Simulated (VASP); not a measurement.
Computed with modified Becke-Johnson potential (mBJ) with spin-orbit coupling, VASP's PBE PAW potentials (set 64) (plane waves; VASP).

The input files of a VASP run:

File POSCAR:
```
CdTe
6.428160
  0.7199373569   0.0000000000   0.0000000000
  0.0000000000   0.7199373569   0.0000000000
  0.0000000000   0.0000000000   1.0000000000
Cd Te
2 2
Cartesian
  0.0000000000   0.0000000000   0.0000000000
  0.3599686784   0.3599686784   0.5000000000
  0.3599686784   0.0000000000   0.2500000000
  0.0000000000   0.3599686784   0.7500000000
```

KPOINTS_OPT:
```
k-points along high-symmetry lines
15
Line-mode
Reciprocal
  0.000000   0.000000   0.000000 ! GAMMA
  0.500000   0.500000   0.000000 ! S

  0.000000   0.000000   0.000000 ! GAMMA
  0.000000   0.000000   0.500000 ! Z

  0.000000   0.000000   0.000000 ! GAMMA
  0.500000   0.000000   0.000000 ! X

  0.000000   0.000000   0.000000 ! GAMMA
  0.000000   0.500000   0.000000 ! Y

  0.000000   0.000000   0.000000 ! GAMMA
  0.500000   0.000000   0.500000 ! U

  0.000000   0.000000   0.000000 ! GAMMA
  0.000000   0.500000   0.500000 ! T

  0.500000   0.500000   0.000000 ! S
  0.500000   0.500000   0.500000 ! R

  0.000000   0.000000   0.500000 ! Z
  0.500000   0.500000   0.500000 ! R
```

**KPOINTS**
```
Automatic mesh
0
Gamma
5 5 4
0 0 0
```

INCAR:
```
# general
SYSTEM     = CdTe
PREC       = Accurate
ENCUT      = 400
LREAL      = F
LASPH      = T

# electronic loop
EDIFF      = 1E-6
NELM       = 200
ALGO       = Normal
LMAXMIX    = 4
LMIXTAU    = T

# smearing
ISMEAR     = 0
SIGMA      = 0.05

# functional
METAGGA    = MBJ
GGA_COMPAT = F

# spin
MAGMOM     = 0 0 0 0 0 0 0 0 0 0 0 0
LSORBIT    = T

# ions
ISIF       = 0

# output
LWAVE      = F
LCHARG     = F
LORBIT     = 11
```

POTCAR, in this order: Cd Te (PBE.64 set). Program: vasp_ncl.

The resulting files:

### OSZICAR
```
       N       E                     dE             d eps       ncg     rms          rms(c)
DAV:   1     0.139915615728E+04    0.13992E+04   -0.14178E+04  1856   0.116E+03
DAV:   2     0.119473574599E+04   -0.20442E+03   -0.20041E+03  2088   0.308E+02
DAV:   3     0.118403221585E+04   -0.10704E+02   -0.10662E+02  2164   0.714E+01
DAV:   4     0.118389228641E+04   -0.13993E+00   -0.13984E+00  2172   0.725E+00
DAV:   5     0.118389004485E+04   -0.22416E-02   -0.22414E-02  2084   0.891E-01    0.113E+01
DAV:   6     0.118124137291E+04   -0.26487E+01   -0.18202E+01  1884   0.299E+01    0.126E+01
DAV:   7     0.118149267048E+04    0.25130E+00   -0.71426E-01  2104   0.748E+00    0.116E+01
DAV:   8     0.118365724399E+04    0.21646E+01   -0.36434E+00  1876   0.176E+01    0.825E+00
DAV:   9     0.118406537998E+04    0.40814E+00   -0.11889E+00  1864   0.947E+00    0.614E+00
DAV:  10     0.118446087427E+04    0.39549E+00   -0.32816E+01  1948   0.390E+01    0.671E+00
DAV:  11     0.118050795531E+04   -0.39529E+01   -0.10879E+01  1932   0.173E+01    0.767E+00
DAV:  12     0.118239748745E+04    0.18895E+01   -0.12629E+00  1884   0.640E+00    0.658E+00
DAV:  13     0.118317932515E+04    0.78184E+00   -0.60159E-01  1928   0.302E+00    0.651E+00
DAV:  14     0.118316445411E+04   -0.14871E-01   -0.12250E-02  2044   0.882E-01    0.682E+00
DAV:  15     0.118405206096E+04    0.88761E+00   -0.85216E-01  1888   0.455E+00    0.600E+00
DAV:  16     0.118498115301E+04    0.92909E+00   -0.78051E-01  1984   0.378E+00    0.608E+00
DAV:  17     0.118617905319E+04    0.11979E+01   -0.26254E+00  1876   0.951E+00    0.949E+00
DAV:  18     0.118616885925E+04   -0.10194E-01   -0.39223E-01  2012   0.386E+00    0.612E+00
DAV:  19     0.118636497559E+04    0.19612E+00   -0.23591E+00  1860   0.804E+00    0.357E+00
DAV:  20     0.118768879993E+04    0.13238E+01   -0.11741E+00  1904   0.644E+00    0.445E+00
DAV:  21     0.118685873134E+04   -0.83007E+00   -0.57476E-01  1864   0.548E+00    0.183E+00
DAV:  22     0.118680161326E+04   -0.57118E-01   -0.28876E-01  1940   0.418E+00    0.364E+00
DAV:  23     0.118680780285E+04    0.61896E-02   -0.48682E-01  1904   0.362E+00    0.407E+00
DAV:  24     0.118666400129E+04   -0.14380E+00   -0.19865E-01  1880   0.244E+00    0.207E+00
DAV:  25     0.118659688705E+04   -0.67114E-01   -0.90577E-01  1848   0.506E+00    0.145E+00
DAV:  26     0.118647564180E+04   -0.12125E+00   -0.19579E-01  1980   0.201E+00    0.501E-01
DAV:  27     0.118647436740E+04   -0.12744E-02   -0.10106E-01  2020   0.133E+00    0.804E-01
DAV:  28     0.118654681209E+04    0.72445E-01   -0.15555E-02  1904   0.929E-01    0.134E+00
DAV:  29     0.118657686254E+04    0.30050E-01   -0.11397E-02  1876   0.750E-01    0.116E+00
DAV:  30     0.118673995914E+04    0.16310E+00   -0.77317E-02  1860   0.141E+00    0.123E+00
DAV:  31     0.118673402334E+04   -0.59358E-02   -0.11750E-02  1888   0.102E+00    0.642E-01
DAV:  32     0.118673200653E+04   -0.20168E-02   -0.75088E-04  2036   0.145E-01    0.602E-01
DAV:  33     0.118668876249E+04   -0.43244E-01   -0.20710E-03  1904   0.318E-01    0.475E-01
DAV:  34     0.118667385857E+04   -0.14904E-01   -0.39047E-04  1960   0.170E-01    0.321E-01
DAV:  35     0.118668145721E+04    0.75986E-02   -0.71846E-04  1960   0.178E-01    0.158E-01
DAV:  36     0.118668054516E+04   -0.91205E-03   -0.99001E-04  1904   0.187E-01    0.893E-02
DAV:  37     0.118668283202E+04    0.22869E-02   -0.21307E-04  1880   0.132E-01    0.141E-01
DAV:  38     0.118668283133E+04   -0.69016E-06   -0.88083E-05  1964   0.709E-02    0.159E-01
DAV:  39     0.118668390493E+04    0.10736E-02   -0.24616E-05  1896   0.356E-02    0.163E-01
DAV:  40     0.118668498128E+04    0.10763E-02   -0.81323E-06  1960   0.214E-02    0.163E-01
DAV:  41     0.118668610216E+04    0.11209E-02   -0.15681E-05  1880   0.225E-02    0.154E-01
DAV:  42     0.118668672797E+04    0.62581E-03   -0.31988E-06  1612   0.161E-02    0.139E-01
DAV:  43     0.118668865083E+04    0.19229E-02   -0.60152E-06  1708   0.155E-02    0.119E-01
DAV:  44     0.118669224632E+04    0.35955E-02   -0.11028E-05  1876   0.292E-02    0.932E-02
DAV:  45     0.118669588560E+04    0.36393E-02   -0.10442E-05  1868   0.160E-02    0.698E-02
DAV:  46     0.118669903668E+04    0.31511E-02   -0.37011E-06  1864   0.171E-02    0.500E-02
DAV:  47     0.118670157708E+04    0.25404E-02   -0.97485E-07  1296   0.943E-03    0.361E-02
DAV:  48     0.118670361095E+04    0.20339E-02   -0.25923E-06  1532   0.869E-03    0.186E-02
DAV:  49     0.118670516799E+04    0.15570E-02   -0.21638E-06  1660   0.141E-02    0.843E-03
DAV:  50     0.118670573822E+04    0.57023E-03   -0.10577E-06  1360   0.514E-03    0.616E-03
DAV:  51     0.118670548083E+04   -0.25740E-03   -0.53363E-07  1216   0.517E-03    0.680E-03
DAV:  52     0.118670530810E+04   -0.17273E-03   -0.13537E-07   948   0.229E-03    0.562E-03
DAV:  53     0.118670464469E+04   -0.66341E-03   -0.10169E-07   940   0.335E-03    0.210E-03
DAV:  54     0.118670434301E+04   -0.30169E-03   -0.24563E-08   936   0.108E-03    0.833E-04
DAV:  55     0.118670421684E+04   -0.12617E-03   -0.13074E-08   936   0.818E-04    0.880E-04
DAV:  56     0.118670392201E+04   -0.29483E-03   -0.14668E-08   936   0.112E-03    0.475E-04
DAV:  57     0.118670383702E+04   -0.84991E-04   -0.10616E-08   936   0.710E-04    0.523E-04
DAV:  58     0.118670382143E+04   -0.15586E-04   -0.21885E-09   936   0.310E-04    0.409E-04
DAV:  59     0.118670385376E+04    0.32332E-04   -0.12533E-09   936   0.287E-04    0.141E-04
DAV:  60     0.118670387368E+04    0.19914E-04   -0.24698E-10   936   0.133E-04    0.756E-05
DAV:  61     0.118670387246E+04   -0.12152E-05   -0.72374E-11   936   0.799E-05    0.737E-05
DAV:  62     0.118670387673E+04    0.42626E-05   -0.13810E-11   936   0.411E-05    0.550E-05
DAV:  63     0.118670387995E+04    0.32270E-05   -0.51219E-12   936   0.225E-05    0.489E-05
DAV:  64     0.118670388572E+04    0.57636E-05   -0.10959E-11   936   0.335E-05    0.216E-05
DAV:  65     0.118670388782E+04    0.21026E-05   -0.10466E-13   936   0.127E-05    0.103E-05
DAV:  66     0.118670388833E+04    0.51253E-06    0.59606E-12   936   0.752E-06
   1 F= 0.11867039E+04 E0= 0.11867039E+04  d E =-.208389E-14  mag=    -0.0000     0.0000    -0.0000
       N       E                     dE             ncg
       N       E                     dE             ncg
       N       E                     dE             ncg
       N       E                     dE             ncg
       N       E                     dE             ncg
       N       E                     dE             ncg
```

### OUTCAR
```
------------------------ aborting loop because EDIFF is reached ----------------------------------------
  volume of cell :      137.67
      direct lattice vectors                 reciprocal lattice vectors
     4.627872520  0.000000000  0.000000000     0.216082011  0.000000000  0.000000000
     0.000000000  4.627872520  0.000000000     0.000000000  0.216082011  0.000000000
     0.000000000  0.000000000  6.428160000     0.000000000  0.000000000  0.155565512
  FREE ENERGIE OF THE ION-ELECTRON SYSTEM (eV)
  ---------------------------------------------------
  free  energy   TOTEN  =      1186.7038883313 eV

  energy  without entropy=     1186.7038883313  energy(sigma->0) =     1186.70388833

     CMBJ =    1.0000

     CMBJA=   -0.0120

     CMBJB=    1.0230

     CMBJE=    0.5000

    CMBJ =    1.2433

 total charge

# of ion       s       p       d       tot
------------------------------------------
    1        0.393   0.281   9.533  10.207
    2        0.393   0.281   9.533  10.207
    3        1.337   2.182   0.021   3.540
    4        1.337   2.182   0.021   3.540
--------------------------------------------------
tot          3.460   4.925  19.107  27.492

 magnetization (x)

# of ion       s       p       d       tot
------------------------------------------
    1        0.000   0.000   0.000   0.000
    2        0.000   0.000   0.000   0.000
    3        0.000   0.000   0.000   0.000
    4        0.000   0.000   0.000   0.000
--------------------------------------------------
tot          0.000   0.000   0.000   0.000

 magnetization (y)

# of ion       s       p       d       tot
------------------------------------------
    1        0.000   0.000   0.000   0.000
    2        0.000   0.000   0.000   0.000
    3       -0.000   0.000   0.000  -0.000
    4       -0.000   0.000  -0.000  -0.000
--------------------------------------------------
tot          0.000   0.000  -0.000   0.000

 magnetization (z)

# of ion       s       p       d       tot
------------------------------------------
    1        0.000  -0.000   0.000  -0.000
    2        0.000  -0.000   0.000  -0.000
    3       -0.000  -0.000   0.000  -0.000
    4       -0.000  -0.000   0.000  -0.000
--------------------------------------------------
tot         -0.000  -0.000   0.000  -0.000

 Ion:    1  E_soc:     -0.0550618

 Ion:    2  E_soc:     -0.0550618

 Ion:    3  E_soc:     -0.1815616

 Ion:    4  E_soc:     -0.1815616
```
(Selected blocks of OUTCAR.)

### OUTCAR
```
 val. band max:        2.6039789011   @ k =   0.0000   0.0000   0.0000

 cond. band min:       4.1134976369   @ k =   0.0000   0.0000   0.0000


 Fermi energy:         2.8571171894

 k-point     1 :       0.0000    0.0000    0.0000
  band No.  band energies     occupation
      1      -8.4980      1.00000
      2      -8.4980      1.00000
      3      -8.0983      1.00000
      4      -8.0983      1.00000
      5      -6.2858      1.00000
      6      -6.2858      1.00000
      7      -6.2833      1.00000
      8      -6.2833      1.00000
      9      -6.2198      1.00000
     10      -6.2198      1.00000
     11      -5.9851      1.00000
     12      -5.9851      1.00000
     13      -5.7161      1.00000
     14      -5.7161      1.00000
     15      -5.5328      1.00000
     16      -5.5328      1.00000
     17      -5.5073      1.00000
     18      -5.5073      1.00000
     19      -5.5064      1.00000
     20      -5.5064      1.00000
     21      -5.4788      1.00000
     22      -5.4788      1.00000
     23      -5.0347      1.00000
     24      -5.0347      1.00000
     25      -1.4823      1.00000
     26      -1.4823      1.00000
     27       0.4462      1.00000
     28       0.4462      1.00000
     29       0.7811      1.00000
     30       0.7811      1.00000
     31       1.7876      1.00000
     32       1.7876      1.00000
     33       2.5670      1.00000
     34       2.5670      1.00000
     35       2.6040      1.00000
     36       2.6040      1.00000
     37       4.1135      0.00000
     38       4.1135      0.00000
     39       5.5422      0.00000
     40       5.5422      0.00000
     41       5.6508      0.00000
     42       5.6508      0.00000
     43       7.3155      0.00000
     44       7.3155      0.00000

 k-point     2 :       0.2000    0.0000    0.0000
  band No.  band energies     occupation
      1      -8.4209      1.00000
      2      -8.4196      1.00000
      3      -8.1163      1.00000
      4      -8.0896      1.00000
...
```

mBJ is a potential without an energy functional, so only the levels count.

The compound is CdTe in the zinc blende structure. This is a periodic bulk cell without vacuum, strained in the plane by +1 % and +1 % as a model of an epitaxial film. Its height was held at 6.428 Å and not relaxed in this run, and the strain splitting of the valence levels depends on it.
